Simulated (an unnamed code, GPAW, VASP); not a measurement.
Code comparison for Ni3Si (P1, 4 atoms in the cell)

Self-consistent single point, at a second geometry (atoms moved at random). First geometry:

```yaml
crystal:
  lattice:
    - [3.59670, 0.00000, 0.00000]
    - [0.00000, 3.59670, 0.00000]
    - [0.00000, 0.00000, 3.59670]
  atoms:
    - { symbol: Si, position: [0.00000, 0.00000, 0.00000] }
    - { symbol: Ni, position: [0.00000, 0.50000, 0.50000] }
    - { symbol: Ni, position: [0.50000, 0.00000, 0.50000] }
    - { symbol: Ni, position: [0.50000, 0.50000, 0.00000] }
```

Second geometry:
```yaml
crystal:
  lattice:
    - [3.59670, 0.00000, 0.00000]
    - [0.00000, 3.59670, 0.00000]
    - [0.00000, 0.00000, 3.59670]
  atoms:
    - { symbol: Si, position: [0.99960, 0.01224, 0.99178] }
    - { symbol: Ni, position: [0.00610, 0.49850, 0.50634] }
    - { symbol: Ni, position: [0.48977, 0.99776, 0.50988] }
    - { symbol: Ni, position: [0.50453, 0.49150, 0.99200] }
```

Shared settings, as the unnamed code writes them: kpoints.mp_grid.grid = 7 7 7; scf.occupations.method = gaussian; scf.occupations.width = 0.272 eV. Potentials and cutoffs stand in the table.

```tsv
code	model	ΔF from the first geometry (meV/atom)	pressure (GPa)	largest force (eV/Å)	cutoff
unnamed code	PBE, default PAW files	9.6	-12.85	0.598	420 eV
GPAW	PBE, GPAW PAW datasets PBE (gpaw-data 1.0.1)	10.4	-11.52	0.639	800 eV
VASP	PBE, VASP's PBE PAW potentials (set 64)	9.5	-12.90	0.590	300 eV
```

Size of the force on each atom (eV/Å): Sizes of forces hide their directions.

```json
[
 {"code": "unnamed code", "Si1": "0.280", "Ni2": "0.465", "Ni3": "0.527", "Ni4": "0.598"},
 {"code": "GPAW", "Si1": "0.313", "Ni2": "0.499", "Ni3": "0.567", "Ni4": "0.639"},
 {"code": "VASP", "Si1": "0.288", "Ni2": "0.460", "Ni3": "0.523", "Ni4": "0.590"}
]
```

On the unnamed code's run: spin polarisation is off.

The spread over the programs that give each value: ΔF from the first geometry within 0.9 meV/atom; pressure within 1.38 GPa; largest force within 0.049 eV/Å.

The unnamed code's pressure is given at a fixed set of plane waves, as the other plane-wave codes print theirs; with its correction for the finite basis it is -12.81 GPa. In the pressure, GPAW (by 1.33) lies more than 1 GPa from the median of the plane-wave programs.

VASP's run is marked for a possible Pulay error in its stress at this cutoff; no cutoff test was made.

The starting cell has typed, rounded lattice constants, without a prior relaxation at this level. Its lattice was rescaled by a random factor within 2.5 % of one. For this run, on top of that: atoms moved at random.

Left out of this page: Quantum ESPRESSO, FLEUR and SIESTA (not drawn, or without a comparable value); CP2K (unsound by tests on forces, stress, charge or solver warnings).

Keys are those of the unnamed code.
